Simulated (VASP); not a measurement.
ZrSe$_{2}$ (1T layered) is relaxed at rising pressure, each step from the one before. Symmetry mostly holds the structure type, and other phases were not tried. The mesh follows the cell and is denser where the gap has closed (5 GPa and above), and a change of mesh leaves a small step in the series.

```yaml
crystal:
  lattice:
    - [1.89973, -3.29043, 0.00000]
    - [1.89973, 3.29043, 0.00000]
    - [0.00000, 0.00000, 6.70386]
  atoms:
    - { symbol: Zr, position: [0.00000, 0.00000, 0.00000] }
    - { symbol: Se, position: [0.33333, 0.66667, 0.23633] }
    - { symbol: Se, position: [0.66667, 0.33333, 0.76367] }
```

Method: PBE GGA, VASP's PBE PAW potentials (set 64) (plane waves; VASP 6.6.1). Run with 500 eV cut-off, Γ-centred meshes as in the table, Gaussian smearing of 0.050 eV at 0 GPa and first-order Methfessel-Paxton smearing of 0.1 eV at the higher pressures, potentials Zr_sv Se.

Without a dispersion term in the relaxation, distances and binding between the weakly bound layers, chains or molecules are unreliable, and so is what depends on them.

```tsv
P (GPa)	V (Å³/atom)	H − H(0) (eV/atom)	space group	k-mesh
0	27.94	0.000	P-3m1	7×7×4
5	?	?	P-3m1	10×10×5
10	?	?	P-3m1	10×10×6
45	16.40	5.505	P-3m1	11×11×6
```

**Question.** What belongs in the gaps?

**Answer.** 
- 10, V (Å³/atom): 21.49
- 10, H − H(0) (eV/atom): 1.469
- 5, V (Å³/atom): 23.17
- 5, H − H(0) (eV/atom): 0.774

Pressures at which the relaxation failed are left out.

The compound is ZrSe2 in the 1T layered structure.
